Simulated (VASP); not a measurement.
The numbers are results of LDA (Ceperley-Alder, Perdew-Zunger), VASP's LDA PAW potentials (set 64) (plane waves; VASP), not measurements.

VASP ran on this input.

KPOINTS:
```
Automatic
0
Gamma
  10 10 10
```

**INCAR**
```
! general
SYSTEM  = LiHg
PREC    = Accurate
ENCUT   = 520
LREAL   = .FALSE.
LASPH   = .TRUE.

! electronic loop
EDIFF   = 1E-6
NELM    = 100
ALGO    = Normal
LMAXMIX = 6

! smearing
ISMEAR  = 1
SIGMA   = 0.1

! ions
IBRION  = 2
NSW     = 60
ISIF    = 3
EDIFFG  = -0.01

! output
LWAVE   = .FALSE.
LCHARG  = .FALSE.
```

### POSCAR
```
LiHg
1.0
  3.3013300000   0.0000000000   0.0000000000
  0.0000000000   3.3013300000   0.0000000000
  0.0000000000   0.0000000000   3.3013300000
Li Hg
1 1
Cart
  1.6506650000   1.6506650000   1.6506650000
  0.0000000000   0.0000000000   0.0000000000
```

POTCAR, in this order: Li_sv Hg (LDA.64 set). Program: vasp_std.

The run wrote:

OSZICAR:
```
       N       E                     dE             d eps       ncg     rms          rms(c)
DAV:   1     0.873225369790E+02    0.87323E+02   -0.75250E+03  1264   0.132E+03
DAV:   2     0.346447546530E+00   -0.86976E+02   -0.80641E+02  1280   0.301E+02
DAV:   3    -0.421130087409E+01   -0.45577E+01   -0.45276E+01  2266   0.585E+01
DAV:   4    -0.427263661649E+01   -0.61336E-01   -0.61268E-01  1442   0.591E+00
DAV:   5    -0.427323145746E+01   -0.59484E-03   -0.59483E-03  1637   0.509E-01    0.327E+00
DAV:   6    -0.396926161161E+01    0.30397E+00   -0.86479E-01  1394   0.115E+01    0.232E+00
DAV:   7    -0.395067088845E+01    0.18591E-01   -0.48692E-02  1432   0.190E+00    0.134E+00
DAV:   8    -0.394478422600E+01    0.58867E-02   -0.52650E-03  1388   0.985E-01    0.669E-02
DAV:   9    -0.394470500693E+01    0.79219E-04   -0.20955E-04  1445   0.166E-01    0.247E-02
DAV:  10    -0.394469397067E+01    0.11036E-04   -0.19597E-05  1420   0.558E-02    0.108E-02
DAV:  11    -0.394469387295E+01    0.97726E-07   -0.97945E-07   920   0.969E-03
   1 F= -.39446939E+01 E0= -.39444133E+01  d E =-.394469E+01
       N       E                     dE             d eps       ncg     rms          rms(c)
DAV:   1    -0.461445479518E+01   -0.66976E+00   -0.11197E+01  1295   0.443E+01    0.496E+00
DAV:   2    -0.400969442138E+01    0.60476E+00   -0.19333E+00  1385   0.196E+01    0.138E+00
DAV:   3    -0.398729977931E+01    0.22395E-01   -0.67381E-02  1407   0.276E+00    0.106E+00
DAV:   4    -0.398142772877E+01    0.58721E-02   -0.77704E-03  1506   0.875E-01    0.112E-01
DAV:   5    -0.398144764898E+01   -0.19920E-04   -0.11254E-03  1548   0.313E-01    0.291E-02
DAV:   6    -0.398145089604E+01   -0.32471E-05   -0.20762E-05  1648   0.416E-02    0.178E-02
DAV:   7    -0.398145775415E+01   -0.68581E-05   -0.85325E-06  1796   0.305E-02    0.300E-03
DAV:   8    -0.398145769230E+01    0.61857E-07   -0.25137E-07   766   0.572E-03
   2 F= -.39814577E+01 E0= -.39811655E+01  d E =-.367638E-01
       N       E                     dE             d eps       ncg     rms          rms(c)
DAV:   1    -0.414412271924E+01   -0.16266E+00   -0.28153E+00  1298   0.226E+01    0.262E+00
DAV:   2    -0.399586584130E+01    0.14826E+00   -0.44518E-01  1382   0.963E+00    0.782E-01
DAV:   3    -0.398913686510E+01    0.67290E-02   -0.18861E-02  1393   0.153E+00    0.631E-01
DAV:   4    -0.398758413051E+01    0.15527E-02   -0.20382E-03  1498   0.482E-01    0.689E-02
DAV:   5    -0.398758141374E+01    0.27168E-05   -0.31506E-04  1563   0.183E-01    0.147E-02
DAV:   6    -0.398758211868E+01   -0.70494E-06   -0.51655E-06  1428   0.220E-02
   3 F= -.39875821E+01 E0= -.39873008E+01  d E =-.428882E-01
       N       E                     dE             d eps       ncg     rms          rms(c)
DAV:   1    -0.399415213640E+01   -0.65707E-02   -0.11762E-01  1298   0.467E+00    0.566E-01
DAV:   2    -0.398807041263E+01    0.60817E-02   -0.17610E-02  1379   0.193E+00    0.179E-01
DAV:   3    -0.398775761354E+01    0.31280E-03   -0.83622E-04  1393   0.333E-01    0.147E-01
DAV:   4    -0.398768887606E+01    0.68737E-04   -0.78882E-05  1510   0.980E-02    0.740E-03
DAV:   5    -0.398768895222E+01   -0.76161E-07   -0.13818E-05  1608   0.377E-02    0.293E-03
DAV:   6    -0.398768898837E+01   -0.36150E-07   -0.17359E-07   640   0.480E-03
   4 F= -.39876890E+01 E0= -.39874108E+01  d E =-.429951E-01
```

OUTCAR:
```
------------------------ aborting loop because EDIFF is reached ----------------------------------------
  FORCE on cell =-STRESS in cart. coord.  units (eV):
  Direction    XX          YY          ZZ          XY          YZ          ZX
  --------------------------------------------------------------------------------------
  Total        0.0100752      0.0100752      0.0100752      0.0000000     -0.0000000     -0.0000000
  in kB        0.4946379      0.4946379      0.4946379      0.0000000     -0.0000000     -0.0000000
  external PRESSURE =       0.4946379 kB  Pullay stress =       0.0000000 kB
  volume of cell :       32.63
      direct lattice vectors                 reciprocal lattice vectors
     3.195643428 -0.000000000  0.000000000     0.312926027 -0.000000000 -0.000000000
     0.000000000  3.195643428  0.000000000     0.000000000  0.312926027  0.000000000
     0.000000000 -0.000000000  3.195643428    -0.000000000 -0.000000000  0.312926027
  FREE ENERGIE OF THE ION-ELECTRON SYSTEM (eV)
  ---------------------------------------------------
  free  energy   TOTEN  =        -3.9876889884 eV

  energy  without entropy=       -3.9868545593  energy(sigma->0) =       -3.98741085

 reached required accuracy - stopping structural energy minimisation
```
(Selected blocks of OUTCAR.)

CONTCAR:
```
LiHg
   1.00000000000000
     3.1956434275694066   -0.0000000000000000    0.0000000000000000
     0.0000000000000000    3.1956434275694066    0.0000000000000000
     0.0000000000000000   -0.0000000000000000    3.1956434275694061
  Li              Hg
     1     1
Direct
     0.5000000000000000    0.5000000000000000    0.5000000000000000
     0.0000000000000000    0.0000000000000000    0.0000000000000000
```

Energy and stress use the plane-wave basis of the starting cell.

The structure comes from a computed database's LiHg entry (Pm-3m); how it stands against other phases isn't given here. This run relaxes it. Symmetry was kept, so distortions that lower it aren't found. The electron count is odd and the run is not spin-polarised, which forces a metal.
